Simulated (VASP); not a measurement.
VASP runs on TlBr (space group Cmcm) share one base input (PBEsol GGA, plane waves, VASP's PBE PAW potentials (set 64)) and change the settings named in each case.

INCAR:
```
SIGMA = 0.01
ALGO = Normal
LASPH = .TRUE.
LMAXMIX = 4   # l cut-off of mixed one-centre charges
ISIF = 2   # forces and stress, cell fixed
LCHARG = .FALSE.
PREC = Accurate
LREAL = .FALSE.   # projection in real space or not
GGA = PS   # PBEsol
SYSTEM = TlBr
ENCUT = 300   # plane-wave cut-off (eV)
LWAVE = .FALSE.
ISMEAR = 0
EDIFF = 1E-6   # SCF stop (eV)
NELM = 100
```

### KPOINTS
```
Automatic mesh
0
Gamma
5 5 4
0 0 0
```

### POSCAR
```
TlBr
6.6030040
  0.3346590431  -0.9423392747   0.0000000000
  0.3346590431   0.9423392747   0.0000000000
  0.0000000000   0.0000000000   0.7529542614
Tl Br
2 2
Direct
  0.3889300000   0.6110700000   0.7500000000
  0.6110700000   0.3889300000   0.2500000000
  0.8632600000   0.1367400000   0.2500000000
  0.1367400000   0.8632600000   0.7500000000
```

POTCAR, in this order: Tl_d Br (PBE.64 set). Program: vasp_std.

| change | E (eV/atom) | P (GPa) |
|---|---|---|
| base run | -3.0145 | -1.46 |
| GGA removed, POTCAR Tl_d Br (LDA.64 set) | -3.2448 | -2.87 |
| GGA_COMPAT = .FALSE., LNONCOLLINEAR = .TRUE., LSORBIT = .TRUE., MAGMOM = 0.0 0.0 0.0 0.0 0.0 0.0 0.0 0.0 0.0 0.0 0.0 0.0, program vasp_ncl | -3.1252 | -1.61 |
| KPOINTS 1×1×1 Γ-centred mesh | -3.4928 | -5.77 |
 Energies of different potentials or functionals have different zeros. At this cut-off the stress carries a Pulay error, which pulls relaxed volumes low.

The structure comes from a computed database's TlBr entry (Cmcm); how it stands against other phases isn't given here. The cell was not relaxed at this level.
